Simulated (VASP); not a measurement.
Computed with PBEsol GGA, VASP's PBE PAW potentials (set 64) (plane waves; VASP).

VASP ran on this input.

POSCAR:
```
RbMgF3
1.0
  4.0569300000   0.0000000000   0.0000000000
  0.0000000000   4.0569300000   0.0000000000
  0.0000000000   0.0000000000   4.0569300000
Rb Mg F
1 1 3
Cart
  0.0000000000   0.0000000000   0.0000000000
  2.0284650000   2.0284650000   2.0284650000
  0.0000000000   2.0284650000   2.0284650000
  2.0284650000   0.0000000000   2.0284650000
  2.0284650000   2.0284650000   0.0000000000
```

### KPOINTS
```
Automatic mesh
0
Gamma
5 5 5
0 0 0
```

INCAR:
```
IBRION = 2   # conjugate gradients
SYSTEM = RbMgF3
ISMEAR = 0
LMAXMIX = 4   # l cut-off of mixed one-centre charges
LCHARG = .FALSE.
LWAVE = .FALSE.
NSW = 60   # most ionic steps
SIGMA = 0.05
EDIFFG = -0.02
LREAL = .FALSE.   # projection in real space or not
EDIFF = 1E-6
ISIF = 3
ALGO = Normal   # blocked Davidson
GGA = PS
ENCUT = 520
PREC = Accurate
NELM = 100   # most electronic steps
LASPH = .TRUE.   # aspherical one-centre terms
```

POTCAR, in this order: Rb_sv Mg F (PBE.64 set). Program: vasp_std.

Problem. Predict the energy per atom (σ→0).

Solution. 
```json
{
  "energy per atom (σ→0)": "-5001 meV/atom"
}
```

OSZICAR:
```
...
DAV:   7    -0.250173698967E+02   -0.41498E-03   -0.50650E-01   516   0.473E+00    0.244E+00
DAV:   8    -0.250071898541E+02    0.10180E-01   -0.69323E-02   456   0.272E+00    0.524E-01
DAV:   9    -0.250058642313E+02    0.13256E-02   -0.16473E-02   464   0.974E-01    0.123E-01
DAV:  10    -0.250061784357E+02   -0.31420E-03   -0.10044E-03   528   0.230E-01    0.349E-02
DAV:  11    -0.250061781275E+02    0.30828E-06   -0.22705E-05   480   0.347E-02    0.219E-02
DAV:  12    -0.250061797200E+02   -0.15925E-05   -0.68317E-06   472   0.207E-02    0.400E-03
DAV:  13    -0.250061798101E+02   -0.90194E-07   -0.11913E-06   308   0.825E-03
   1 F= -.25006180E+02 E0= -.25006180E+02  d E =-.250062E+02
```

The structure comes from a computed database's RbMgF3 entry (Pm-3m); how it stands against other phases isn't given here. The cell was free to relax, but the run met its stopping criterion at the first step, so the energy is that of the cell as given.
